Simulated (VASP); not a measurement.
All values below come from r2SCAN meta-GGA, VASP's PBE PAW potentials (set 64) (plane waves; VASP).

VASP ran on this input.

**KPOINTS**
```
Automatic mesh
0
G
 8 8 8
0 0 0
```

**INCAR**
```
PREC = Accurate
ALGO = Normal
NELM = 100   ! most electronic steps
ISMEAR = 0   ! Gaussian
PSTRESS = 200   ! kbar
EDIFF = 1E-7
NSW = 40
EDIFFG = -0.01
LWAVE = F
IBRION = 2   ! conjugate gradients
SYSTEM = KCl
LASPH = T   ! aspherical one-centre terms
ENCUT = 480
ISIF = 3
LCHARG = F
METAGGA = R2SCAN
SIGMA = 0.05   ! width (eV)
LMIXTAU = T
LREAL = F   ! projection in real space or not
```

**POSCAR**
```
KCl
1.0
  0.0000000000   2.7609638997   2.7609638997
  2.7609638997   0.0000000000   2.7609638997
  2.7609638997   2.7609638997   0.0000000000
K Cl
1 1
Direct
  0.0000000000   0.0000000000   0.0000000000
  0.5000000000   0.5000000000   0.5000000000
```

POTCAR, in this order: K_sv Cl (PBE.64 set). Program: vasp_std.

The run wrote:

File OSZICAR:
```
       N       E                     dE             d eps       ncg     rms          rms(c)
DAV:   1     0.974077422716E+02    0.97408E+02   -0.77103E+03   696   0.122E+03
DAV:   2    -0.141038929883E+02   -0.11151E+03   -0.10267E+03   916   0.306E+02
DAV:   3    -0.197788801452E+02   -0.56750E+01   -0.56423E+01   904   0.620E+01
DAV:   4    -0.199987825397E+02   -0.21990E+00   -0.21942E+00  1152   0.118E+01
DAV:   5    -0.200022927866E+02   -0.35102E-02   -0.35099E-02   920   0.141E+00    0.645E+00
DAV:   6    -0.156484177008E+02    0.43539E+01   -0.20515E+00   968   0.156E+01    0.505E+00
DAV:   7    -0.157256801822E+02   -0.77262E-01   -0.49453E-01  1112   0.794E+00    0.176E+00
DAV:   8    -0.152976412475E+02    0.42804E+00   -0.48084E-01  1104   0.826E+00    0.170E+00
DAV:   9    -0.156456223689E+02   -0.34798E+00   -0.23293E-01   768   0.560E+00    0.729E-01
DAV:  10    -0.156261667087E+02    0.19456E-01   -0.23722E-02   852   0.149E+00    0.418E-01
DAV:  11    -0.155941026618E+02    0.32064E-01   -0.37031E-02   708   0.246E+00    0.136E-01
DAV:  12    -0.156400973324E+02   -0.45995E-01   -0.13368E-02   728   0.141E+00    0.108E-01
DAV:  13    -0.156408862103E+02   -0.78888E-03   -0.39468E-04   964   0.221E-01    0.737E-02
DAV:  14    -0.156410156188E+02   -0.12941E-03   -0.13450E-04   796   0.148E-01    0.277E-02
DAV:  15    -0.156412278542E+02   -0.21224E-03   -0.62695E-05   792   0.105E-01    0.104E-02
DAV:  16    -0.156412240811E+02    0.37730E-05   -0.72694E-06  1000   0.374E-02    0.481E-03
DAV:  17    -0.156412241697E+02   -0.88555E-07   -0.12902E-07   756   0.339E-03
   1 F= -.10386722E+02 E0= -.10386722E+02  d E =-.103867E+02
       N       E                     dE             d eps       ncg     rms          rms(c)
DAV:   1    -0.156294237919E+02    0.11800E-01   -0.11971E-02   760   0.124E+00    0.140E-01
DAV:   2    -0.156290668772E+02    0.35691E-03   -0.86400E-04   896   0.303E-01    0.641E-02
DAV:   3    -0.156289671334E+02    0.99744E-04   -0.34492E-04  1132   0.183E-01    0.318E-02
DAV:   4    -0.156289930056E+02   -0.25872E-04   -0.12868E-05   788   0.458E-02    0.189E-02
DAV:   5    -0.156289825510E+02    0.10455E-04   -0.11508E-05  1104   0.311E-02    0.345E-03
DAV:   6    -0.156290018461E+02   -0.19295E-04   -0.44891E-06   768   0.322E-02    0.209E-03
DAV:   7    -0.156289893483E+02    0.12498E-04   -0.17997E-06   760   0.197E-02    0.115E-03
DAV:   8    -0.156289922649E+02   -0.29166E-05   -0.10098E-07   612   0.443E-03    0.539E-04
DAV:   9    -0.156289914006E+02    0.86425E-06   -0.12422E-08   496   0.154E-03    0.398E-04
DAV:  10    -0.156289932387E+02   -0.18381E-05   -0.30442E-08   512   0.261E-03    0.224E-04
DAV:  11    -0.156289932259E+02    0.12796E-07   -0.26822E-09   448   0.698E-04
   2 F= -.10386724E+02 E0= -.10386724E+02  d E =-.195522E-05
       N       E                     dE             d eps       ncg     rms          rms(c)
DAV:   1    -0.156350154033E+02   -0.60222E-02   -0.27982E-03   748   0.599E-01    0.671E-02
DAV:   2    -0.156349332732E+02    0.82130E-04   -0.20178E-04   880   0.146E-01    0.310E-02
DAV:   3    -0.156349240337E+02    0.92395E-05   -0.79193E-05  1160   0.879E-02    0.153E-02
DAV:   4    -0.156349156118E+02    0.84219E-05   -0.25855E-06   756   0.220E-02    0.943E-03
DAV:   5    -0.156349274277E+02   -0.11816E-04   -0.36403E-06  1108   0.178E-02    0.180E-03
DAV:   6    -0.156349121837E+02    0.15244E-04   -0.17458E-06   732   0.192E-02    0.127E-03
DAV:   7    -0.156349194359E+02   -0.72523E-05   -0.62481E-07   728   0.112E-02    0.510E-04
DAV:   8    -0.156349163290E+02    0.31069E-05   -0.64571E-08   528   0.368E-03    0.204E-04
DAV:   9    -0.156349173675E+02   -0.10385E-05   -0.16927E-08   428   0.164E-03    0.220E-04
DAV:  10    -0.156349165006E+02    0.86695E-06   -0.67607E-09   400   0.103E-03    0.769E-05
DAV:  11    -0.156349165306E+02   -0.30018E-07   -0.74111E-10   388   0.288E-04
   3 F= -.10386742E+02 E0= -.10386742E+02  d E =-.201054E-04
```

OUTCAR:
```
------------------------ aborting loop because EDIFF is reached ----------------------------------------
  FORCE on cell =-STRESS in cart. coord.  units (eV):
  Direction    XX          YY          ZZ          XY          YZ          ZX
  --------------------------------------------------------------------------------------
  Total        5.2499744      5.2499744      5.2499744      0.0000000     -0.0000000      0.0000000
  in kB      200.0685855    200.0685855    200.0685855      0.0000000     -0.0000000      0.0000000
  external PRESSURE =       0.0685855 kB  Pullay stress =     200.0000000 kB
  volume of cell :       42.04
      direct lattice vectors                 reciprocal lattice vectors
    -0.000000000  2.759855156  2.759855156    -0.181168928  0.181168928  0.181168928
     2.759855156  0.000000000  2.759855156     0.181168928 -0.181168928  0.181168928
     2.759855156  2.759855156  0.000000000     0.181168928  0.181168928 -0.181168928
  FREE ENERGIE OF THE ION-ELECTRON SYSTEM (eV)
  ---------------------------------------------------
  free  energy   TOTEN  =       -15.6349165306 eV

  energy  without entropy=      -15.6349165306  energy(sigma->0) =      -15.63491653
  enthalpy is  TOTEN    =       -10.3867418909 eV   P V=        5.2481746397

 reached required accuracy - stopping structural energy minimisation
```
(Selected blocks of OUTCAR.)

### CONTCAR
```
KCl
   1.00000000000000
    -0.0000000000000000    2.7598551558318523    2.7598551558318523
     2.7598551558318523    0.0000000000000000    2.7598551558318523
     2.7598551558318523    2.7598551558318523    0.0000000000000000
  K               Cl
     1     1
Direct
     0.0000000000000000    0.0000000000000000    0.0000000000000000
     0.5000000000000000    0.5000000000000000    0.5000000000000000
```

The compound is KCl in the rock salt structure. This run relaxes it under an external pressure of 20 GPa, where real KCl has the CsCl structure, so the rock salt cell here isn't the stable phase. Symmetry was kept, so distortions that lower it aren't found.
